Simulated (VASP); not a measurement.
Method: r2SCAN meta-GGA, VASP's PBE PAW potentials (set 64) (plane waves; VASP). For the first row: Settings: 520 eV cut-off, 8×8×8 Γ-centred mesh, Gaussian smearing of 0.050 eV, potentials Li_sv I.

```csv
system,energy (eV/atom)
LiI (rock salt),-14.8491
Li atom,-0.7711
I atom,-23.3089
```

Atoms are spin-polarised in a large box without symmetry, with the spin fixed by Hund's rule, and may not be in the lowest state of each functional; no zero-point energy is added.  Spin-orbit coupling is left out, which shifts such energies by up to tenths of an eV for the heavy elements here.

Problem. What is the cohesive energy per atom of LiI?

Solution. The references average (1×(-0.7711) + 1×(-23.3089))/2 = -12.0400 eV, so the cohesive energy is -12.0400 − (-14.8491) = 2.809 eV/atom.
